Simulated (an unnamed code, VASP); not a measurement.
# TeWSe (2H-WSeTe, 1 layer) in two plane-wave programs, part 2 of 2

Aim: how closely do two programs agree when they are given the same cell, functional and k mesh? Of the first pair: The structure shown is the start of the unnamed-code relaxation below; VASP solves that cell, so the two are compared at the walk's first step.

VASP 6.6.1 and the unnamed code.

So far: The starting structure; the unnamed code: relaxation, PBE; VASP: single point, PBE, start cell, pair 1.

### 3. VASP: single point, PBE, start cell, pair 1 (continued)

Level of this step: PBE, no spin polarisation; plane waves and PAW (Te, W, Se) (VASP).

Numbers of over 12 decimals in the logs are rounded to 6 here.

Parts of OUTCAR (step 3):

```text
ion  position               nearest neighbor table
   1  0.333  0.667  0.398-   2 2.86   2 2.86   2 2.86
   2  0.000  0.000  0.507-   3 2.68   3 2.68   3 2.68   1 2.86   1 2.86   1 2.86
   3  0.333  0.667  0.602-   2 2.68   2 2.68   2 2.68

  LATTYP: Found a hexagonal cell.
 ALAT       =     3.4350000000
 C/A-ratio  =     5.4898244541

 Subroutine GETGRP returns: Found  6 space group operations
 (whereof  6 operations were pure point group operations)

The static configuration has the point symmetry C_3v.

 Found     19 irreducible k-points:

   k-points           NKPTS =     19   k-points in BZ     NKDIM =     19   number of bands    NBANDS=     15

   dimension x,y,z NGX =    28 NGY =   28 NGZ =  140
   dimension x,y,z NGXF=    56 NGYF=   56 NGZF=  280

   ENCUT  =  520.0 eV  38.22 Ry    6.18 a.u.   6.39  6.39 35.06*2*pi/ulx,y,z

   NELECT =      18.0000    total number of electrons

 k-points in reciprocal lattice and weights: Automatic mesh
   0.00000000  0.00000000  0.00000000       0.007
   0.08333333 -0.00000000  0.00000000       0.042
   0.16666667  0.00000000  0.00000000       0.042
   0.25000000  0.00000000  0.00000000       0.042
   0.33333333 -0.00000000  0.00000000       0.042
   0.41666667  0.00000000  0.00000000       0.042
   0.50000000  0.00000000  0.00000000       0.021
   0.08333333  0.08333333  0.00000000       0.042
   0.16666667  0.08333333  0.00000000       0.083
[...]
0.33333333  0.25000000  0.00000000       0.083
   0.33333333  0.33333333  0.00000000       0.014

 dipolmoment           0.000000      0.000000      0.041900 electrons x Angstroem

 average (electrostatic) potential at core
       1 -95.2487       2 -46.8724       3 -59.0648

 E-fermi :  -0.4040

 k-point     1 :       0.0000    0.0000    0.0000
  band No.  band energies     occupation
    ...
      5      -2.3860      2.00000
      6      -2.3860      2.00000
      7      -1.5431      2.00000
      8      -1.2810      2.00000
      9      -1.2810      2.00000
     10       1.6258      0.00000
     11       1.6258      0.00000
     12       2.4163      0.00000
     13       2.4163      0.00000
     14       2.5897      0.00000
    ...

 k-point     2 :       0.0833   -0.0000    0.0000
  band No.  band energies     occupation
    ...
      5      -2.6177      2.00000
      6      -2.3370      2.00000
      7      -1.6293      2.00000
      8      -1.3909      2.00000
      9      -1.3590      2.00000
     10       1.3063      0.00000
     11       1.6251      0.00000
     12       1.8293      0.00000
     13       2.3502      0.00000
     14       2.8424      0.00000
    ...

 k-point     3 :       0.1667    0.0000    0.0000
  band No.  band energies     occupation
    ...
      5      -3.1939      2.00000
      6      -2.2951      2.00000
      7      -2.0614      2.00000
      8      -1.5478      2.00000
      9      -1.5249      2.00000
     10       0.7183      0.00000
     11       1.2868      0.00000
     12       1.4655      0.00000
     13       2.3445      0.00000
     14       3.1961      0.00000
    ...

  Total       -2.9785146     -2.9785141     -8.5655797     -0.0000000      0.0000000      0.0000000
  in kB      -24.7651543    -24.7651499    -71.2193603     -0.0000000      0.0000000      0.0000000
  external PRESSURE =     -40.2498882 kB  Pullay stress =       0.0000000 kB

  energy-cutoff  :      520.00
  volume of cell :      192.69
      direct lattice vectors                 reciprocal lattice vectors
     3.435000000  0.000000000  0.000000000     0.291120815  0.168078696  0.000000000
    -1.717500000  2.974797000  0.000000000     0.000000000  0.336157392  0.000000000
     0.000000000  0.000000000 18.857547000     0.000000000  0.000000000  0.053029167

 POSITION                                       TOTAL-FORCE (eV/Angst)
 -----------------------------------------------------------------------------------
     -0.00000      1.98320      7.50000        -0.000000      0.000000      2.136007
      0.00000      0.00000      9.55793         0.000000     -0.000000      0.175172
     -0.00000      1.98320     11.35755        -0.000000      0.000000     -2.311179
 -----------------------------------------------------------------------------------
    total drift:                                0.000000     -0.000000     -0.000470

  FREE ENERGIE OF THE ION-ELECTRON SYSTEM (eV)
  ---------------------------------------------------
  free  energy   TOTEN  =       -20.0444140911 eV

  energy  without entropy=      -20.0444109993  energy(sigma->0) =      -20.04441255

 vacuum level on the upper side and lower side of the slab         4.224         3.483

 total charge
# of ion       s       p       d       tot
------------------------------------------
    1        1.386   1.934   0.055   3.376
    2        0.468   0.457   3.910   4.835
    3        1.477   2.255   0.045   3.777
--------------------------------------------------
tot          3.332   4.646   4.010  11.987

[... 3 further parts left out ...]
```

This run has no spin polarisation, so a moment on W, if there is one, isn't seen.

### 4. Differences

Known differences besides the potentials themselves: the data sets hold 46 valence electrons in the unnamed code (on its default PAW (the set named soft_2) files) and 18 in VASP; the cutoff is 420 eV in the unnamed code and 520 eV in VASP. Total energies have different zeros and are not compared.

Forces (eV/Å; atoms numbered as in POSCAR):

| atom | unnamed code x, y, z | VASP x, y, z |
| --- | --- | --- |
| Te1 | 0.000, 0.000, 2.063 | 0.000, 0.000, 2.136 |
| W2 | 0.000, 0.000, 0.177 | 0.000, 0.000, 0.175 |
| Se3 | 0.000, 0.000, -2.240 | 0.000, 0.000, -2.311 |

The forces differ by 34 meV/Å r.m.s., which is 3.2 % of the r.m.s. force of 1.051 eV/Å (both taken over all components). Where the cell holds vacuum, a pressure given here is an average over it and none of the material.

### 5. The unnamed code: relaxation, PBE

This run makes the geometry at which the two programs are then compared.

The structure compared here is the end of the unnamed-code relaxation.

This is the run of step 2 again, met here at its other cell.

### 6. VASP: single point, PBE, cell relaxed in part, pair 2

The same cell, functional, mesh and smearing now go to VASP, with its own data sets.

Contents of INCAR:

```
SYSTEM = TeWSe
PREC = Accurate
ENCUT = 600
EDIFF = 1E-06
NELM = 120
ISMEAR = -1
SIGMA = 0.05
LREAL = .FALSE.
ALGO = Normal
GGA = PE
NBANDS = 15
LASPH = .TRUE.
LORBIT = 11
LWAVE = .FALSE.
LCHARG = .FALSE.
ISIF = 2
LDIPOL = .TRUE.
IDIPOL = 3
DIPOL = 0.5 0.5 0.503
LVHAR = .TRUE.
GGA_COMPAT = .FALSE.
EFERMI = MIDGAP
NELMDL = -8
```

Contents of POSCAR:

```
TeWSe
1.0
    3.4370151596      0.0000000000      0.0000000000
   -1.7185075798      2.9765424414      0.0000000000
    0.0000000000      0.0000000000     18.8575467561
Te W Se
1 1 1
Direct
    0.3333333333      0.6666666667      0.4073733447
    0.0000000000      0.0000000000      0.5066837491
    0.3333333333      0.6666666667      0.5927921433
```

Contents of KPOINTS:

```
Automatic mesh
0
Gamma
12 12 1
0 0 0
```

The projector-augmented-wave data sets are Te, W and Se (PBE family, release 64).

Launch:

```bash
$ mpirun -np 1 vasp_std
```

What it wrote:

```text
[... set-up lines as in an earlier step ...]
 entering main loop
       N       E                     dE             d eps       ncg     rms          rms(c)
DAV:   1     0.120362726141E+03    0.12036E+03   -0.64805E+03   570   0.990E+02
DAV:   2    -0.910612685912E+01   -0.12947E+03   -0.12083E+03   904   0.169E+02
DAV:   3    -0.211668901393E+02   -0.12061E+02   -0.11933E+02   822   0.595E+01
DAV:   4    -0.214271504386E+02   -0.26026E+00   -0.25979E+00   763   0.107E+01
[...]
DAV:  24    -0.204903960245E+02   -0.48118E-05   -0.22068E-07   586   0.160E-03    0.685E-04
DAV:  25    -0.204903990332E+02   -0.30087E-05   -0.17718E-07   558   0.122E-03    0.352E-04
DAV:  26    -0.204903993813E+02   -0.34812E-06   -0.16845E-08   600   0.483E-04
   1 F= -.20490399E+02 E0= -.20490399E+02  d E =-.856372E-07
```

From OUTCAR (step 6):

```text
  Total       -0.1962182     -0.1962182     -0.2338212     -0.0000000     -0.0000000      0.0000000
  in kB       -1.6295626     -1.6295626     -1.9418505     -0.0000000     -0.0000000      0.0000000
  external PRESSURE =      -1.7336586 kB  Pullay stress =       0.0000000 kB

 POSITION                                       TOTAL-FORCE (eV/Angst)
 -----------------------------------------------------------------------------------
     -0.00000      1.98436      7.68206        -0.000000      0.000000      0.074186
      0.00000      0.00000      9.55481        -0.000000      0.000000     -0.018850
     -0.00000      1.98436     11.17861         0.000000     -0.000000     -0.055336
 -----------------------------------------------------------------------------------
    total drift:                                0.000000     -0.000000     -0.000378

  FREE ENERGIE OF THE ION-ELECTRON SYSTEM (eV)
  ---------------------------------------------------
  free  energy   TOTEN  =       -20.4903993813 eV

  energy  without entropy=      -20.4903992956  energy(sigma->0) =      -20.49039934

[... 1 part as in an earlier step ...]

[... 2 further parts left out ...]
[key lines of the parts left out:]
E-fermi :  -0.3703
```

### 7. Differences

What differs besides the data sets and the points named for the pairs above, as far as they apply: the data sets hold 46 valence electrons in the unnamed code (on its default PAW (the set named soft_2) files) and 18 in VASP; the cutoff is 420 eV in the unnamed code and 600 eV in VASP; the unnamed code's pressure holds a Pulay correction, VASP's none. Total energies have different zeros and are not compared.

Compared:

| quantity | unnamed code | VASP | difference |
| --- | --- | --- | --- |
| pressure (GPa) | 0.00 | -0.17 | +0.17 |
| gap on the k mesh (eV) | 1.352 | 1.340 | +0.012 |

Forces (eV/Å; atoms numbered as in POSCAR):

| atom | unnamed code x, y, z | VASP x, y, z |
| --- | --- | --- |
| Te1 | 0.000, 0.000, 0.000 | 0.000, 0.000, 0.074 |
| W2 | 0.000, 0.000, 0.000 | 0.000, 0.000, -0.019 |
| Se3 | 0.000, 0.000, -0.001 | 0.000, 0.000, -0.055 |

The forces differ by 31 meV/Å r.m.s., where the r.m.s. force is 0.000 eV/Å in the unnamed code and 0.031 eV/Å in VASP: the atoms lie near their places of rest in the unnamed code, so a percentage would say little (all taken over all components). A gap on the mesh is an upper bound, since the band edges may lie between its points; neither run holds spin-orbit coupling, which can move the band edges of a compound of W. Where the cell holds vacuum, a pressure given here is an average over it and none of the material.

### 8. What came out

```json
{"r.m.s. force difference (single point, PBE, start cell, pair 1)": "3.2 % of the r.m.s. force", "r.m.s. force difference (single point, PBE, cell relaxed in part, pair 2)": "31 meV/Å"}
```

In words: The r.m.s. force difference is 31 meV/Å (single point, PBE, cell relaxed in part, pair 2), beyond the 12 meV/Å picked in this series as the mark of a large difference. The data sets hold unlike numbers of valence electrons (46 in the unnamed code and 18 in VASP), so part of the differences may come from the potentials. What causes the difference of the single point, PBE, start cell, pair 1 pair stays open here. What causes the difference of the single point, PBE, cell relaxed in part, pair 2 pair stays open here. How closely two codes agree says nothing of how well the functional describes the real material.

[Lines on the potential files, build, host, timing and source positions are cut from VASP's logs without a mark.]

[Logs are printed without paths, hosts, clocks, repeated set-up lines and the standing remarks that a program may print on its own settings, such as how far it seeks lower states.]

[Hosts, paths, dates, database ids (printed as entryN), source tags and the programs' standing remarks are cut or masked in the printed files.]

[VASP runs that did not converge can be left out without a line of their own.]
